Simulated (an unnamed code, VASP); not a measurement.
# Cross-check of SnO2 (rutile SnO2, size series) between VASP and the unnamed code, part 2 of 2

Aim: how closely do two programs agree when they are given the same cell, functional and k mesh? Of the first pair: The structure shown is the start of the unnamed-code relaxation below; VASP solves that cell, so the two are compared at the walk's first step.

VASP 6.6.1 and the unnamed code.

So far. Step 3 (VASP: single point, PBEsol, start cell, pair 1): The run ends at a pressure of 5.14 GPa, with forces up to 0.21 eV/Å.

### Step 6. VASP: single point, PBEsol, relaxed cell, pair 2

Level of this step: PBEsol; plane waves and PAW (Sn_d, O) (VASP).

The same cell, functional and mesh now go to VASP, with its own data sets.

Contents of INCAR:

```
SYSTEM = SnO2
PREC = Accurate
ENCUT = 600
EDIFF = 1E-06
NELM = 120
ISMEAR = 0
SIGMA = 0.01
LREAL = Auto
ALGO = Normal
GGA = PS
NBANDS = 368
LORBIT = 11
LWAVE = .FALSE.
LCHARG = .FALSE.
ISIF = 2
LASPH = .TRUE.
GGA_COMPAT = .FALSE.
EFERMI = MIDGAP
NCORE = 2
```

Contents of POSCAR:

```
SnO2
1.0
    9.5223030000      0.0000000000      0.0000000000
    0.0000000000      9.5223030000      0.0000000000
    0.0000000000      0.0000000000      9.6425570000
Sn O
24 48
Direct
    0.0000000000      0.0000000000      0.0000000000
    0.2500000000      0.2500000000      0.1666700000
    0.0000000000      0.0000000000      0.3333300000
    0.2500000000      0.2500000000      0.5000000000
    0.0000000000      0.0000000000      0.6666700000
    0.2500000000      0.2500000000      0.8333300000
    0.0000000000      0.5000000000      0.0000000000
    0.2500000000      0.7500000000      0.1666700000
    0.0000000000      0.5000000000      0.3333300000
    0.2500000000      0.7500000000      0.5000000000
    0.0000000000      0.5000000000      0.6666700000
    0.2500000000      0.7500000000      0.8333300000
    0.5000000000      0.0000000000      0.0000000000
    0.7500000000      0.2500000000      0.1666700000
    0.5000000000      0.0000000000      0.3333300000
    0.7500000000      0.2500000000      0.5000000000
    0.5000000000      0.0000000000      0.6666700000
    0.7500000000      0.2500000000      0.8333300000
    0.5000000000      0.5000000000      0.0000000000
    0.7500000000      0.7500000000      0.1666700000
    0.5000000000      0.5000000000      0.3333300000
    0.7500000000      0.7500000000      0.5000000000
    0.5000000000      0.5000000000      0.6666700000
    0.7500000000      0.7500000000      0.8333300000
    0.1531900000      0.1531900000      0.0000000000
    0.3468100000      0.3468100000      0.0000000000
    0.0968100000      0.4031900000      0.1666700000
    0.4031900000      0.0968100000      0.1666700000
    0.1531900000      0.1531900000      0.3333300000
    0.3468100000      0.3468100000      0.3333300000
    0.0968100000      0.4031900000      0.5000000000
    0.4031900000      0.0968100000      0.5000000000
    0.1531900000      0.1531900000      0.6666700000
    0.3468100000      0.3468100000      0.6666700000
    0.0968100000      0.4031900000      0.8333300000
    0.4031900000      0.0968100000      0.8333300000
    0.1531900000      0.6531900000      0.0000000000
    0.3468100000      0.8468100000      0.0000000000
    0.0968100000      0.9031900000      0.1666700000
    0.4031900000      0.5968100000      0.1666700000
    0.1531900000      0.6531900000      0.3333300000
    0.3468100000      0.8468100000      0.3333300000
    0.0968100000      0.9031900000      0.5000000000
    0.4031900000      0.5968100000      0.5000000000
    0.1531900000      0.6531900000      0.6666700000
    0.3468100000      0.8468100000      0.6666700000
    0.0968100000      0.9031900000      0.8333300000
    0.4031900000      0.5968100000      0.8333300000
    0.6531900000      0.1531900000      0.0000000000
    0.8468100000      0.3468100000      0.0000000000
    0.5968100000      0.4031900000      0.1666700000
    0.9031900000      0.0968100000      0.1666700000
    0.6531900000      0.1531900000      0.3333300000
    0.8468100000      0.3468100000      0.3333300000
    0.5968100000      0.4031900000      0.5000000000
    0.9031900000      0.0968100000      0.5000000000
    0.6531900000      0.1531900000      0.6666700000
    0.8468100000      0.3468100000      0.6666700000
    0.5968100000      0.4031900000      0.8333300000
    0.9031900000      0.0968100000      0.8333300000
    0.6531900000      0.6531900000      0.0000000000
    0.8468100000      0.8468100000      0.0000000000
    0.5968100000      0.9031900000      0.1666700000
    0.9031900000      0.5968100000      0.1666700000
    0.6531900000      0.6531900000      0.3333300000
    0.8468100000      0.8468100000      0.3333300000
    0.5968100000      0.9031900000      0.5000000000
    0.9031900000      0.5968100000      0.5000000000
    0.6531900000      0.6531900000      0.6666700000
    0.8468100000      0.8468100000      0.6666700000
    0.5968100000      0.9031900000      0.8333300000
    0.9031900000      0.5968100000      0.8333300000
```

Contents of KPOINTS:

```
Automatic mesh
0
Gamma
1 1 1
0 0 0
```

The projector-augmented-wave data sets are Sn_d and O (PBE family, release 64).

Run with:

```bash
$ mpirun -np 8 vasp_gam
```

The log of the run:

```text
[banner, memory and clock lines left out]
running    8 mpi-ranks, on    1 nodes
[...]
[... a notice as in an earlier step ...]

 LDA part: xc-table for (Slater+PW92), standard interpolation
 POSCAR, INCAR and KPOINTS ok, starting setup
[...]
entering main loop
       N       E                     dE             d eps       ncg     rms          rms(c)
DAV:   1     0.187373769707E+05    0.18737E+05   -0.26791E+05   800   0.331E+03
DAV:   2     0.473821829413E+04   -0.13999E+05   -0.13372E+05   736   0.101E+03
DAV:   3     0.173293218034E+03   -0.45649E+04   -0.42764E+04   856   0.401E+02
DAV:   4    -0.501482000441E+03   -0.67478E+03   -0.65819E+03   840   0.168E+02
[...]
DAV:  13    -0.475020347137E+03    0.58790E-04   -0.25697E-04  1064   0.656E-02    0.628E-03
DAV:  14    -0.475020347740E+03   -0.60249E-06   -0.42515E-05  1040   0.152E-02    0.990E-03
DAV:  15    -0.475020348128E+03   -0.38813E-06   -0.18486E-06   536   0.536E-03
   1 F= -.47502035E+03 E0= -.47502035E+03  d E =0.000000E+00
```

Hardware: 8 MPI ranks of AMD EPYC 7R43 (Zen 3), shared host.

Parts of OUTCAR (step 6):

```text
 POSITION                                       TOTAL-FORCE (eV/Angst)
 -----------------------------------------------------------------------------------
      0.00000      0.00000      0.00000         0.000000      0.000000     -0.000000
      2.38058      2.38058      1.60712         0.000000     -0.000000     -0.002961
      0.00000      0.00000      3.21415         0.000000      0.000000      0.002961
      2.38058      2.38058      4.82128         0.000000     -0.000000     -0.000000
      0.00000      0.00000      6.42840         0.000000      0.000000     -0.002961
      2.38058      2.38058      8.03543         0.000000      0.000000      0.002961
      0.00000      4.76115      0.00000         0.000000      0.000000     -0.000000
      2.38058      7.14173      1.60712         0.000000      0.000000     -0.002961
      0.00000      4.76115      3.21415         0.000000      0.000000      0.002961
      2.38058      7.14173      4.82128         0.000000      0.000000     -0.000000
      0.00000      4.76115      6.42840         0.000000     -0.000000     -0.002961
      2.38058      7.14173      8.03543         0.000000     -0.000000      0.002961
      4.76115      0.00000      0.00000         0.000000      0.000000     -0.000000
      7.14173      2.38058      1.60712         0.000000     -0.000000     -0.002961
[...]
-----------------------------------------------------------------------------------
    total drift:                               -0.000000      0.000000     -0.000000

  FREE ENERGIE OF THE ION-ELECTRON SYSTEM (eV)
  ---------------------------------------------------
  free  energy   TOTEN  =      -475.0203481281 eV

  energy  without entropy=     -475.0203481281  energy(sigma->0) =     -475.02034813
```

The run ends at a pressure of 0.55 GPa, with forces up to 0.019 eV/Å.

### Step 7. Differences

What differs besides the data sets and the points named for the pairs above, as far as they apply: the unnamed code takes its cutoff from its data sets, VASP runs at 600 eV. Total energies have different zeros and are not compared.

The two programs side by side:

```tsv
quantity	unnamed code	VASP	difference
pressure (GPa)	0.00	0.55	-0.55
gap on the k mesh (eV)	0.927	0.923	+0.004
```

The largest component of a force difference here is 14 meV/Å. A gap on the mesh is an upper bound, since the band edges may lie between its points.

### Step 8. What came out

```yaml
r_m_s_force_difference_single_point_pbesol_start_cell_pair_1: 12 meV/Å
difference_in_gap_on_the_k_mesh_single_point_pbesol_relaxed_cell_pair_2: 0.0042 eV
r_m_s_force_difference_single_point_pbesol_relaxed_cell_pair_2: 9.0 meV/Å
difference_in_pressure_single_point_pbesol_relaxed_cell_pair_2: -0.55 GPa
```

In words: The r.m.s. force difference is 12 meV/Å (single point, PBEsol, start cell, pair 1), at about the 12 meV/Å picked in this series as the mark of a large difference. What causes the difference of the single point, PBEsol, start cell, pair 1 pair stays open here. Such differences can come from data sets, numerical settings and the points named under the comparisons, not from the functional's error against experiment.

[Lines on the potential files, build, host, timing and source positions are cut from VASP's logs without a mark.]

[Logs are printed without paths, hosts, clocks, repeated set-up lines and the standing remarks that a program may print on its own settings, such as how far it seeks lower states.]

[Hosts, paths, dates, database ids (printed as entryN), source tags and the programs' standing remarks are cut or masked in the printed files.]

[VASP runs that did not converge can be left out without a line of their own.]
